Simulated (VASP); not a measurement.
# TaO3 (Pm-3m) in VASP: further runs

TaO3 is run at these levels: revPBE; tasks: relaxation of cell and atoms, single point.

Program: VASP 6.6.1. These are calculated values, not measurements. Logs are shortened: lines on timing, memory, paths and dates and some standing lists are left out, and cuts for length are marked.

### 1 The cell of the first run

The structure is cubic, space group Pm-3m (No. 221). The conventional cell has a = 3.988 Å, b = 3.988 Å, c = 3.988 Å, α = 90.00°, β = 90.00°, γ = 90.00°. Within 2.6 Å of Ta (site symmetry m-3m) lie 6 O at 1.99 Å. O (site symmetry 4/mmm) has 2 Ta at 1.99 Å within 2.6 Å.

### 2 Relaxation of cell and atoms, revPBE

INCAR reads:

```
ALGO = Normal
EDIFF = 1E-7
EDIFFG = -0.01
ENCUT = 600
GGA = RE
GGA_COMPAT = F
IBRION = 2
ISIF = 3
ISMEAR = 0
LASPH = T
LCHARG = F
LREAL = F
LWAVE = F
NELM = 120
NELMIN = 4
NSW = 80
PREC = Accurate
SIGMA = 0.02
```

KPOINTS reads:

```
k-points
0
Gamma
  7 7 7
```

POSCAR reads:

```
TaO3
1.0
    3.9883000000      0.0000000000      0.0000000000
    0.0000000000      3.9883000000      0.0000000000
    0.0000000000      0.0000000000      3.9883000000
Ta O
1 3
Direct
    0.0000000000      0.0000000000      0.0000000000
    0.5000000000      0.0000000000      0.0000000000
    0.0000000000      0.5000000000      0.0000000000
    0.0000000000      0.0000000000      0.5000000000
```

Potentials or basis: VASP PAW PBE potentials, release 64 (Ta_pv, O).

Launch:

```bash
> cat potpaw_PBE.64/Ta_pv/POTCAR potpaw_PBE.64/O/POTCAR > POTCAR
> mpirun -np 1 vasp_std > vasp.out
```

OUTCAR:

```text
EDIFF = 1E-7
   EDIFFG = -0.01
   ENCUT = 600
   GGA = RE
   IBRION = 2
   ISIF = 3
   ISMEAR = 0
   LASPH = T
   LREAL = F
   NELM = 120
   NELMIN = 4
   NSW = 80
   PREC = Accurate

 ion  position               nearest neighbor table
   1  0.000  0.000  0.000-   2 1.99   3 1.99   4 1.99   4 1.99   3 1.99   2 1.99
   2  0.500  0.000  0.000-   1 1.99   1 1.99
   3  0.000  0.500  0.000-   1 1.99   1 1.99
   4  0.000  0.000  0.500-   1 1.99   1 1.99

  LATTYP: Found a simple cubic cell.
 ALAT       =     3.9883000000

  Lattice vectors:

 A1 = (   3.9883000000,   0.0000000000,   0.0000000000)
 A2 = (   0.0000000000,   3.9883000000,   0.0000000000)
 A3 = (   0.0000000000,   0.0000000000,   3.9883000000)

Analysis of symmetry for initial positions (statically):
=====================================================================
 Subroutine PRICEL returns:
 Original cell was already a primitive cell.

 Routine SETGRP: Setting up the symmetry group for a
 simple cubic supercell.

 Subroutine GETGRP returns: Found 48 space group operations
 (whereof 48 operations were pure point group operations)
 out of a pool of 48 trial point group operations.

The static configuration has the point symmetry O_h .

Analysis of symmetry for dynamics (positions and initial velocities):
=====================================================================
 Subroutine PRICEL returns:
 Original cell was already a primitive cell.

 Routine SETGRP: Setting up the symmetry group for a
 simple cubic supercell.

 Subroutine GETGRP returns: Found 48 space group operations
 (whereof 48 operations were pure point group operations)
 out of a pool of 48 trial point group operations.

The dynamic configuration has the point symmetry O_h .

 Subroutine INISYM returns: Found 48 space group operations
 (whereof 48 operations are pure point group operations),
 and found     1 'primitive' translations

----------------------------------------------------------------------------------------

                                     Primitive cell

  volume of cell :      63.4400

  direct lattice vectors                    reciprocal lattice vectors
     3.988300000  0.000000000  0.000000000     0.250733395  0.000000000  0.000000000
     0.000000000  3.988300000  0.000000000     0.000000000  0.250733395  0.000000000
     0.000000000  0.000000000  3.988300000     0.000000000  0.000000000  0.250733395

  length of vectors
     3.988300000  3.988300000  3.988300000     0.250733395  0.250733395  0.250733395

  position of ions in fractional coordinates (direct lattice)
     0.000000000  0.000000000  0.000000000
     0.500000000  0.000000000  0.000000000
     0.000000000  0.500000000  0.000000000
     0.000000000  0.000000000  0.500000000

  ion indices of the primitive-cell ions
   primitive index   ion index
                 1           1
                 2           2
                 3           3
                 4           4

----------------------------------------------------------------------------------------

 KPOINTS: k-points

Automatic generation of k-mesh.
 Grid dimensions read from file:
 generate k-points for:    7    7    7

 Generating k-lattice:

  Cartesian coordinates                     Fractional coordinates (reciprocal lattice)
     0.035819056  0.000000000  0.000000000     0.142857143  0.000000000  0.000000000
     0.000000000  0.035819056  0.000000000     0.000000000  0.142857143  0.000000000
     0.000000000  0.000000000  0.035819056     0.000000000  0.000000000  0.142857143

  Length of vectors
     0.035819056  0.035819056  0.035819056

  Shift w.r.t. Gamma in fractional coordinates (k-lattice)
     0.000000000  0.000000000  0.000000000

 Subroutine IBZKPT returns following result:
 ===========================================

 Found     20 irreducible k-points:

 Following reciprocal coordinates:
            Coordinates               Weight
  0.000000  0.000000  0.000000      1.000000
  0.142857  0.000000  0.000000      6.000000
  0.285714  0.000000  0.000000      6.000000
  0.428571  0.000000  0.000000      6.000000
  0.142857  0.142857  0.000000     12.000000
  0.285714  0.142857  0.000000     24.000000
[... 12 lines left out ...]
  0.428571  0.428571  0.285714     24.000000
  0.428571  0.428571  0.428571      8.000000
   k-points           NKPTS =     20   k-points in BZ     NKDIM =     20   number of bands    NBANDS=     18
   number of dos      NEDOS =    301   number of ions     NIONS =      4
   total plane-waves  NPLWV =  32768
   dimension x,y,z NGX =    32 NGY =   32 NGZ =   32
   dimension x,y,z NGXF=    64 NGYF=   64 NGZF=   64
   ions per type =               1   3
   NGX,Y,Z   is equivalent  to a cutoff of  13.34, 13.34, 13.34 a.u.
   NGXF,Y,Z  is equivalent  to a cutoff of  26.68, 26.68, 26.68 a.u.
 SYSTEM =  unknown system
   PREC   = accura    normal or accurate (medium, high low for compatibility)
   ISTART =      0    job   : 0-new  1-cont  2-samecut
   ICHARG =      2    charge: 1-file 2-atom 10-const
   ISPIN  =      1    spin polarized calculation?
   LNONCOLLINEAR =      F non collinear calculations
   LSORBIT =      F    spin-orbit coupling
   LASPH  =      T    aspherical Exc in radial PAW
   ENCUT  =  600.0 eV  44.10 Ry    6.64 a.u.   7.97  7.97  7.97*2*pi/ulx,y,z
   NELM   =    120;   NELMIN=  4; NELMDL= -5     # of ELM steps
   EDIFF  = 0.1E-06   stopping-criterion for ELM
   LREAL  =      F    real-space projection
   EDIFFG = -.1E-01   stopping-criterion for IOM
   NSW    =     80    number of steps for IOM
   IBRION =      2    ionic relax: 0-MD 1-quasi-New 2-CG
   NFREE  =      1    steps in history (QN), initial steepest desc. (CG)
   ISIF   =      3    stress and relaxation
   ISYM   =      2    0-nonsym 1-usesym 2-fastsym
   POTIM  = 0.5000    time-step for ionic-motion
   TEBEG  =    0.0;   TEEND  =   0.0 temperature during run
   PSTRESS=    0.0 pullay stress
   NELECT =      29.0000    total number of electrons
   NUPDOWN=      -1.0000    fix difference up-down
   EMIN   =  10.00;   EMAX   =-10.00  energy-range for DOS
   EFERMI =   0.00;   METHOD = LEGACY
   ISMEAR =     0;   SIGMA  =   0.02  broadening in eV -4-tet -1-fermi 0-gaus
   EFERMI_NEDOS =   21; number of points for ismear=-14 and -15
   IALGO  =     38    algorithm
   IMIX   =      4    mixing-type and parameters
     AMIX     =   0.40;   BMIX     =  1.00
     AMIX_MAG =   1.60;   BMIX_MAG =  1.00
  volume/ion in A,a.u.               =      15.86       107.03
  Fermi-wavevector in a.u.,A,eV,Ry     =   1.261110  2.383153 21.638689  1.590399
  Thomas-Fermi vector in A             =   2.394586
   LORBIT       =      0    0 simple, 1 ext, 2 COOP (PROOUT), +10 PAW based schemes
   GGA     = RE    functional components
   LHFCALC =     F    Hartree Fock is set to
   AEXX    =    0.0000 exact exchange contribution
   IVDW    =     0    specifies the selected vdW correction
   LEPSILON=     F    determine dielectric tensor
   LRPA    =     F    only Hartree local field effects (RPA)
 conjugate gradient relaxation of ions
 non-spin polarized calculation
 Gauss-broadening in eV      SIGMA  =   0.02
  energy-cutoff  :      600.00
  volume of cell :       63.44
 maximum number of plane-waves:      2146
 NGX is ok and might be reduce to    32
   NGX = 15   NGY = 15   NGZ = 15

--------------------------------------- Ionic step        1  -------------------------------------------

 number of electron      28.9999992 magnetization

 Free energy of the ion-electron system (eV)
  ---------------------------------------------------
  ext. energy  EPLUGINS =         0.00000000
  ---------------------------------------------------
  free energy    TOTEN  =       -34.42562389 eV

  energy without entropy =      -34.42303447  energy(sigma->0) =      -34.42432918

------------------------ aborting loop because EDIFF is reached ----------------------------------------

  FORCE on cell =-STRESS in cart. coord.  units (eV):
  Direction    XX          YY          ZZ          XY          YZ          ZX
  --------------------------------------------------------------------------------------
  -------------------------------------------------------------------------------------
  Total       -0.9725988     -0.9725988     -0.9725988     -0.0000000      0.0000000     -0.0000000
  in kB      -24.5629684    -24.5629684    -24.5629684     -0.0000000      0.0000000     -0.0000000
  external PRESSURE =     -24.5629684 kB  Pullay stress =       0.0000000 kB

 VOLUME and BASIS-vectors are now :
 -----------------------------------------------------------------------------
  energy-cutoff  :      600.00
  volume of cell :       63.44
      direct lattice vectors                 reciprocal lattice vectors
     3.988300000  0.000000000  0.000000000     0.250733395  0.000000000  0.000000000
     0.000000000  3.988300000  0.000000000     0.000000000  0.250733395  0.000000000
     0.000000000  0.000000000  3.988300000     0.000000000  0.000000000  0.250733395
[... 39 lines left out ...]
 POSITION                                       TOTAL-FORCE (eV/Angst)
 -----------------------------------------------------------------------------------
      0.00000      0.00000      0.00000        -0.000000     -0.000000      0.000000
      1.97076     -0.00000     -0.00000        -0.000000     -0.000000      0.000000
     -0.00000      1.97076     -0.00000        -0.000000     -0.000000      0.000000
      0.00000      0.00000      1.97076         0.000000      0.000000      0.000000
 -----------------------------------------------------------------------------------
    total drift:                                0.000000      0.000000     -0.000000

  FREE ENERGIE OF THE ION-ELECTRON SYSTEM (eV)
  ---------------------------------------------------
  free  energy   TOTEN  =       -34.4159200028 eV

  energy  without entropy=      -34.4133173480  energy(sigma->0) =      -34.41461868

--------------------------------------- Ionic step        3  -------------------------------------------

 number of electron      28.9999986 magnetization

 Free energy of the ion-electron system (eV)
  ---------------------------------------------------
  ext. energy  EPLUGINS =         0.00000000
  ---------------------------------------------------
  free energy    TOTEN  =       -34.43247463 eV

  energy without entropy =      -34.42988118  energy(sigma->0) =      -34.43117791

 E-fermi :  -0.8957     XC(G=0):  -8.7633

 val. band max:       -0.9069629828   @ k =   0.4286   0.4286   0.2857
 cond. band min:      -0.8893038733   @ k =   0.4286   0.2857   0.0000
 fundamental gap:      0.0176591096
 Fermi energy:        -0.8957434671

 k-point     1 :       0.0000    0.0000    0.0000
  band No.  band energies     occupation
      1     -34.6470      2.00000
      2     -34.6470      2.00000
      3     -34.6470      2.00000
      4     -18.2495      2.00000
      5     -17.5835      2.00000
      6     -17.5835      2.00000
[... 10 lines left out ...]
     17       2.1279      0.00000
     18       2.1279      0.00000
[... 419 lines left out ...]
 POSITION                                       TOTAL-FORCE (eV/Angst)
 -----------------------------------------------------------------------------------
      0.00000      0.00000      0.00000        -0.000000     -0.000000      0.000000
      1.98492     -0.00000     -0.00000        -0.000000     -0.000000      0.000000
     -0.00000      1.98492     -0.00000        -0.000000     -0.000000      0.000000
      0.00000      0.00000      1.98492         0.000000      0.000000      0.000000
 -----------------------------------------------------------------------------------
    total drift:                                0.000000      0.000000     -0.000000

  FREE ENERGIE OF THE ION-ELECTRON SYSTEM (eV)
  ---------------------------------------------------
  free  energy   TOTEN  =       -34.4324746290 eV

  energy  without entropy=      -34.4298811843  energy(sigma->0) =      -34.43117791

 reached required accuracy - stopping structural energy minimisation
```

Wall time 34 s (1 thread of Intel Xeon (Emerald Rapids), shared host); peak memory 0.2 GiB.

What came out:

```yaml
Free_energy: -34.4325 eV
Relaxed_volume: 15.64 Å³/atom
Relaxed_cell: a = 3.970 Å, b = 3.970 Å, c = 3.970 Å, α = 90.00°, β = 90.00°, γ = 90.00°
Space_group_after_relaxing_to_0.1_Å: Pm-3m (No. 221)
Energy_gained_by_relaxing: 1.7 meV/atom
Ionic_steps: 3
Pressure_after_relaxing: 0.0 GPa
Band_gap_on_the_k_mesh: zero (an odd number of electrons rules out a gap without spin polarisation)
```

Step by step:
| step | energy change (eV) | largest force (eV/Å) | pressure (GPa) | volume (Å³) |
| --- | --- | --- | --- | --- |
| 1 | 0.0000 | 0.0000 | -2.46 | 63.44 |
| 2 | 0.0097 | 0.0000 | 4.09 | 61.23 |
| 3 | -0.0069 | 0.0000 | -0.01 | 62.56 |

Final structure:
```yaml
crystal:
  lattice:
    - [3.96985, 0.00000, 0.00000]
    - [0.00000, 3.96985, 0.00000]
    - [0.00000, 0.00000, 3.96985]
  atoms:
    - { symbol: Ta, position: [0.00000, 0.00000, 0.00000] }
    - { symbol: O, position: [0.50000, 0.00000, 0.00000] }
    - { symbol: O, position: [0.00000, 0.50000, 0.00000] }
    - { symbol: O, position: [0.00000, 0.00000, 0.50000] }
```

Levels at points of the mesh, in eV from the Fermi level:
```
           k point  band 13  band 14  band 15  band 16  band 17  band 18
(0.00, 0.00, 0.00)    -0.42    -0.42    -0.42     3.02     3.02     3.02
```

Caveat: the PAW data sets were made with another functional, which shifts forces and pressure a little; spin-orbit coupling is left out, which moves the levels of the heavy elements; an odd number of electrons without spin polarisation forces a metal; a magnetic or distorted state may lie lower.

### 3 Single point, revPBE

This run uses another cell than the first one, of 15.63 Å³/atom.

INCAR reads:

```
SYSTEM = TaO3
PREC = Accurate ; ENCUT = 600
EDIFF = 1E-6 ; ISMEAR = 0
SIGMA = 0.02 ; LREAL = .False.
LASPH = .True. ; NELM = 120
ALGO = Normal ; ISIF = 2
LWAVE = .False. ; LCHARG = .False.
GGA = RE ; NBANDS = 22
GGA_COMPAT = .False.
```

KPOINTS reads:

```
Automatic mesh
0
Gamma
  7 7 7
  0 0 0
```

POSCAR reads:

```
TaO3
1.0
    3.9685499641      0.0000000000      0.0000000000
    0.0000000000      3.9685499641      0.0000000000
    0.0000000000      0.0000000000      3.9685499641
Ta O
1 3
Direct
    0.0000000000      0.0000000000      0.0000000000
    0.5000000000      0.0000000000      0.0000000000
    0.0000000000      0.5000000000      0.0000000000
    0.0000000000      0.0000000000      0.5000000000
```

Potentials or basis: VASP PAW PBE potentials, release 64 (Ta_pv, O).

Launch:

```bash
> cat potpaw_PBE.64/Ta_pv/POTCAR potpaw_PBE.64/O/POTCAR > POTCAR
> mpirun -np 1 vasp_std > vasp.out
```

OUTCAR:

```text
SYSTEM = TaO3
   PREC = Accurate
   ENCUT = 600
   EDIFF = 1E-6
   ISMEAR = 0
   LREAL = .False.
   LASPH = .True.
   NELM = 120
   ISIF = 2
   GGA = RE

 ion  position               nearest neighbor table
   1  0.000  0.000  0.000-   2 1.98   3 1.98   4 1.98   4 1.98   3 1.98   2 1.98
   2  0.500  0.000  0.000-   1 1.98   1 1.98
   3  0.000  0.500  0.000-   1 1.98   1 1.98
   4  0.000  0.000  0.500-   1 1.98   1 1.98

  LATTYP: Found a simple cubic cell.
 ALAT       =     3.9685499641

[... 690 lines left out ...]
  Direction    XX          YY          ZZ          XY          YZ          ZX
  --------------------------------------------------------------------------------------
  -------------------------------------------------------------------------------------
  Total        0.0697856      0.0697856      0.0697856     -0.0000000      0.0000000     -0.0000000
  in kB        1.7888782      1.7888782      1.7888782     -0.0000000      0.0000000     -0.0000000
  external PRESSURE =       1.7888782 kB  Pullay stress =       0.0000000 kB

 VOLUME and BASIS-vectors are now :
 -----------------------------------------------------------------------------
  energy-cutoff  :      600.00
  volume of cell :       62.50
      direct lattice vectors                 reciprocal lattice vectors
     3.968549964  0.000000000  0.000000000     0.251981204  0.000000000  0.000000000
     0.000000000  3.968549964  0.000000000     0.000000000  0.251981204  0.000000000
     0.000000000  0.000000000  3.968549964     0.000000000  0.000000000  0.251981204

 POSITION                                       TOTAL-FORCE (eV/Angst)
 -----------------------------------------------------------------------------------
      0.00000      0.00000      0.00000         0.000000      0.000000      0.000000
      1.98427      0.00000      0.00000         0.000000      0.000000      0.000000
      0.00000      1.98427      0.00000         0.000000      0.000000      0.000000
      0.00000      0.00000      1.98427         0.000000      0.000000      0.000000
 -----------------------------------------------------------------------------------
    total drift:                                0.000000      0.000000     -0.000000

  FREE ENERGIE OF THE ION-ELECTRON SYSTEM (eV)
  ---------------------------------------------------
  free  energy   TOTEN  =       -34.4304839986 eV

  energy  without entropy=      -34.4278893483  energy(sigma->0) =      -34.42918667
```

OSZICAR:

```text
N       E                     dE             d eps       ncg     rms          rms(c)
DAV:   1     0.237759659336E+03    0.23776E+03   -0.16860E+04   880   0.138E+03
DAV:   2    -0.276694087647E+02   -0.26543E+03   -0.25836E+03  1180   0.360E+02
DAV:   3    -0.404762984611E+02   -0.12807E+02   -0.12598E+02  1096   0.783E+01
DAV:   4    -0.406123398168E+02   -0.13604E+00   -0.13593E+00  1004   0.914E+00
DAV:   5    -0.406140344772E+02   -0.16947E-02   -0.16946E-02  1154   0.985E-01    0.328E+01
DAV:   6    -0.345061768225E+02    0.61079E+01   -0.23731E+01   976   0.374E+01    0.117E+01
DAV:   7    -0.344560305522E+02    0.50146E-01   -0.10464E+00   994   0.730E+00    0.846E+00
DAV:   8    -0.344440023316E+02    0.12028E-01   -0.24145E-01  1042   0.482E+00    0.284E+00
DAV:   9    -0.344307080794E+02    0.13294E-01   -0.22396E-02   970   0.144E+00    0.322E-01
DAV:  10    -0.344304803616E+02    0.22772E-03   -0.76129E-03  1018   0.648E-01    0.122E-01
DAV:  11    -0.344304592456E+02    0.21116E-04   -0.29513E-04  1032   0.133E-01    0.413E-02
DAV:  12    -0.344304858101E+02   -0.26565E-04   -0.64581E-05   928   0.771E-02    0.194E-02
DAV:  13    -0.344304836235E+02    0.21866E-05   -0.68506E-06  1090   0.245E-02    0.379E-03
DAV:  14    -0.344304839986E+02   -0.37506E-06   -0.67280E-07   760   0.736E-03
   1 F= -.34430484E+02 E0= -.34429187E+02  d E =-.259465E-02
```

Wall time 13 s (1 thread of Intel Xeon 8481C, shared host); peak memory 0.19 GiB.

Results:

| Item | Value |
| --- | --- |
| Free energy | -34.4305 eV |
| Pressure | 0.2 GPa |
| Band gap on the k mesh | zero (an odd number of electrons rules out a gap without spin polarisation) |

Caveat: the PAW data sets were made with another functional, which shifts forces and pressure a little; spin-orbit coupling is left out, which moves the levels of the heavy elements; an odd number of electrons without spin polarisation forces a metal; a magnetic or distorted state may lie lower.
